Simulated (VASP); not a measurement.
# SrSi (Fm-3m) in VASP: single point with PBE

Aim: the single point of SrSi with PBE.

All numbers are computed with VASP 6.6.1; they aren't measurements. Logs are shortened: lines on timing, memory, paths and dates and some standing lists are left out, and cuts for length are marked.

## Step 1: The cell of the first run

The structure is cubic, space group Fm-3m (No. 225). The conventional cell has a = 5.643 Å, b = 5.643 Å, c = 5.643 Å, α = 90.00°, β = 90.00°, γ = 90.00°. Si (site symmetry m-3m) has 6 Sr at 2.82 Å within 3.7 Å. Within 3.7 Å of Sr (site symmetry m-3m) lie 6 Si at 2.82 Å.

## Step 2: Single point, PBE

Contents of INCAR:

```
SYSTEM = SrSi
PREC = Accurate
ENCUT = 500
EDIFF = 1E-6
ISMEAR = -1
SIGMA = 0.0743
LREAL = .False.
LASPH = .True.
NELM = 120
ALGO = Normal
ISIF = 2
LWAVE = .False.
LCHARG = .False.
GGA = PE
NBANDS = 14
GGA_COMPAT = .False.
```

Contents of KPOINTS:

```
regular mesh
0
Gamma
  10 10 10
  0 0 0
```

Contents of POSCAR:

```
SrSi
1.0
    0.0000000000      2.8214350000      2.8214350000
    2.8214350000      0.0000000000      2.8214350000
    2.8214350000      2.8214350000      0.0000000000
Si Sr
1 1
Direct
    0.5000000000      0.5000000000      0.5000000000
    0.0000000000      0.0000000000      0.0000000000
```

Potentials or basis: VASP PAW PBE potentials, release 64 (Si, Sr_sv).

Started as:

```
$ cat potpaw_PBE.64/Si/POTCAR potpaw_PBE.64/Sr_sv/POTCAR > POTCAR
$ mpirun -np 1 vasp_std > vasp.out
```

OUTCAR:

```text
SYSTEM = SrSi
   PREC = Accurate
   ENCUT = 500
   EDIFF = 1E-6
   ISMEAR = -1
   LREAL = .False.
   LASPH = .True.
   NELM = 120
   ISIF = 2
   GGA = PE

 ion  position               nearest neighbor table
   1  0.500  0.500  0.500-   2 2.82   2 2.82   2 2.82   2 2.82   2 2.82   2 2.82
   2  0.000  0.000  0.000-   1 2.82   1 2.82   1 2.82   1 2.82   1 2.82   1 2.82

  LATTYP: Found a face centered cubic cell.
 ALAT       =     5.6428700000

  Lattice vectors:

 A1 = (   0.0000000000,   2.8214350000,   2.8214350000)
 A2 = (   2.8214350000,   0.0000000000,   2.8214350000)
 A3 = (   2.8214350000,   2.8214350000,   0.0000000000)

Analysis of symmetry for initial positions (statically):
=====================================================================
 Subroutine PRICEL returns:
 Original cell was already a primitive cell.

 Routine SETGRP: Setting up the symmetry group for a
 face centered cubic supercell.

 Subroutine GETGRP returns: Found 48 space group operations
 (whereof 48 operations were pure point group operations)
 out of a pool of 48 trial point group operations.

The static configuration has the point symmetry O_h .

Analysis of symmetry for dynamics (positions and initial velocities):
=====================================================================
 Subroutine PRICEL returns:
 Original cell was already a primitive cell.

 Routine SETGRP: Setting up the symmetry group for a
 face centered cubic supercell.

 Subroutine GETGRP returns: Found 48 space group operations
 (whereof 48 operations were pure point group operations)
 out of a pool of 48 trial point group operations.

The dynamic configuration has the point symmetry O_h .

 Subroutine INISYM returns: Found 48 space group operations
 (whereof 48 operations are pure point group operations),
 and found     1 'primitive' translations

----------------------------------------------------------------------------------------

                                     Primitive cell

  volume of cell :      44.9200

  direct lattice vectors                    reciprocal lattice vectors
     0.000000000  2.821435000  2.821435000    -0.177214786  0.177214786  0.177214786
     2.821435000  0.000000000  2.821435000     0.177214786 -0.177214786  0.177214786
     2.821435000  2.821435000  0.000000000     0.177214786  0.177214786 -0.177214786

  length of vectors
     3.990111642  3.990111642  3.990111642     0.306945013  0.306945013  0.306945013

  position of ions in fractional coordinates (direct lattice)
     0.500000000  0.500000000  0.500000000
     0.000000000  0.000000000  0.000000000
[... 83 lines left out ...]
   ISIF   =      2    stress and relaxation
   ISYM   =      2    0-nonsym 1-usesym 2-fastsym
   POTIM  = 0.5000    time-step for ionic-motion
   TEBEG  =    0.0;   TEEND  =   0.0 temperature during run
   PSTRESS=    0.0 pullay stress
   NELECT =      14.0000    total number of electrons
   NUPDOWN=      -1.0000    fix difference up-down
   EMIN   =  10.00;   EMAX   =-10.00  energy-range for DOS
   EFERMI =   0.00;   METHOD = LEGACY
   ISMEAR =    -1;   SIGMA  =   0.07  broadening in eV -4-tet -1-fermi 0-gaus
   EFERMI_NEDOS =   21; number of points for ismear=-14 and -15
   IALGO  =     38    algorithm
   IMIX   =      4    mixing-type and parameters
     AMIX     =   0.40;   BMIX     =  1.00
     AMIX_MAG =   1.60;   BMIX_MAG =  1.00
  volume/ion in A,a.u.               =      22.46       151.57
  Fermi-wavevector in a.u.,A,eV,Ry     =   1.109952  2.097505 16.762283  1.231993
  Thomas-Fermi vector in A             =   2.246498
   LORBIT       =      0    0 simple, 1 ext, 2 COOP (PROOUT), +10 PAW based schemes
   GGA     = PE    functional components
   LHFCALC =     F    Hartree Fock is set to
   AEXX    =    0.0000 exact exchange contribution
   IVDW    =     0    specifies the selected vdW correction
   LEPSILON=     F    determine dielectric tensor
   LRPA    =     F    only Hartree local field effects (RPA)
 non-spin polarized calculation
  energy-cutoff  :      500.00
  volume of cell :       44.92
 maximum number of plane-waves:      1159
 NGX is ok and might be reduce to    30
   NGX = 15   NGY = 15   NGZ = 15

 number of electron      14.0000000 magnetization

 Free energy of the ion-electron system (eV)
  ---------------------------------------------------
  ext. energy  EPLUGINS =         0.00000000
  ---------------------------------------------------
  free energy    TOTEN  =        -5.33016126 eV

  energy without entropy =       -5.26951545  energy(sigma->0) =       -5.29983835

 E-fermi :   4.4033     XC(G=0):  -9.9687

 val. band max:        4.3995466843   @ k =  -0.2000   0.2000   0.0000
 cond. band min:       4.4129966994   @ k =  -0.3000   0.1000   0.0000
 fundamental gap:      0.0134500150
 Fermi energy:         4.4033068131

 k-point     1 :       0.0000    0.0000    0.0000
  band No.  band energies     occupation
      1     -29.1726      2.00000
      2     -11.2125      2.00000
      3     -11.2125      2.00000
      4     -11.2125      2.00000
      5      -3.6892      2.00000
      6       6.8767      0.00000
      7       6.8767      0.00000
      8       6.8767      0.00000
      9       7.3035      0.00000
     10       7.3035      0.00000
     11       7.3035      0.00000
     12       8.4592      0.00000
     13       8.4592      0.00000
     14      12.0645      0.00000
[... 377 lines left out ...]
      1     -29.1179      2.00000
      2     -11.6980      2.00000
      3     -11.3959      2.00000
      4     -11.3748      2.00000
      5      -2.1935      2.00000
      6       3.0746      2.00000
      7       4.6851      0.04408
      8       5.4466      0.00000
      9       6.2094      0.00000
     10       9.9689      0.00000
     11      11.8499      0.00000
     12      12.2471      0.00000
     13      12.5496      0.00000
     14      13.4960      0.00000

 [... further k-points ...]
[... 5 lines left out ...]
  --------------------------------------------------------------------------------------
  -------------------------------------------------------------------------------------
  Total        7.0439829      7.0439829      7.0439829     -0.0000000      0.0000000      0.0000000
  in kB      251.2399693    251.2399693    251.2399693     -0.0000000      0.0000000      0.0000000
  external PRESSURE =     251.2399693 kB  Pullay stress =       0.0000000 kB

 VOLUME and BASIS-vectors are now :
 -----------------------------------------------------------------------------
  energy-cutoff  :      500.00
  volume of cell :       44.92
      direct lattice vectors                 reciprocal lattice vectors
     0.000000000  2.821435000  2.821435000    -0.177214786  0.177214786  0.177214786
     2.821435000  0.000000000  2.821435000     0.177214786 -0.177214786  0.177214786
     2.821435000  2.821435000  0.000000000     0.177214786  0.177214786 -0.177214786

 POSITION                                       TOTAL-FORCE (eV/Angst)
 -----------------------------------------------------------------------------------
      2.82144      2.82144      2.82144         0.000000      0.000000      0.000000
      0.00000      0.00000      0.00000         0.000000      0.000000      0.000000
 -----------------------------------------------------------------------------------
    total drift:                               -0.000000      0.000000      0.000000

  FREE ENERGIE OF THE ION-ELECTRON SYSTEM (eV)
  ---------------------------------------------------
  free  energy   TOTEN  =        -5.3301612582 eV

  energy  without entropy=       -5.2695154516  energy(sigma->0) =       -5.29983835
```

OSZICAR:

```text
N       E                     dE             d eps       ncg     rms          rms(c)
DAV:   1     0.449137316225E+02    0.44914E+02   -0.66508E+03  1316   0.898E+02
DAV:   2    -0.322513401258E+01   -0.48139E+02   -0.45887E+02  1682   0.172E+02
DAV:   3    -0.530900370295E+01   -0.20839E+01   -0.20621E+01  2030   0.266E+01
DAV:   4    -0.537515010057E+01   -0.66146E-01   -0.66130E-01  1652   0.444E+00
DAV:   5    -0.537704107185E+01   -0.18910E-02   -0.18909E-02  2004   0.573E-01    0.322E+01
DAV:   6    -0.534309045702E+01    0.33951E-01   -0.19605E-02  1794   0.114E+00    0.189E+01
DAV:   7    -0.533012878407E+01    0.12962E-01   -0.34992E-02  2058   0.156E+00    0.353E-01
DAV:   8    -0.533011075833E+01    0.18026E-04   -0.13959E-03  1576   0.224E-01    0.118E-01
DAV:   9    -0.533015109472E+01   -0.40336E-04   -0.85261E-05  1928   0.587E-02    0.403E-02
DAV:  10    -0.533016003139E+01   -0.89367E-05   -0.53844E-06  1484   0.196E-02    0.155E-02
DAV:  11    -0.533016134522E+01   -0.13138E-05   -0.87745E-07   808   0.710E-03    0.666E-03
DAV:  12    -0.533016125823E+01    0.86990E-07   -0.11549E-07   712   0.251E-03
   1 F= -.53301613E+01 E0= -.52998384E+01  d E =-.606458E-01
```

stdout:

```text
POSCAR found type information on POSCAR SiSr
 POSCAR found :  2 types and       2 ions
 scaLAPACK will be used
 LDA part: xc-table for (Slater+PW92), standard interpolation
 POSCAR, INCAR and KPOINTS ok, starting setup
 FFT: planning ... GRIDC
 FFT: planning ... GRID_SOFT
 FFT: planning ... GRID
 WAVECAR not read
 entering main loop
```

Wall time 49 s (1 thread of Intel Xeon 8259CL, shared host); peak memory 0.18 GiB.

Results:

* Free energy: -5.3302 eV
* Pressure: 25.1 GPa
* Band gap on the k mesh: zero (band 7 reaches 6.88 eV, above the bottom of band 8 at 3.93 eV)
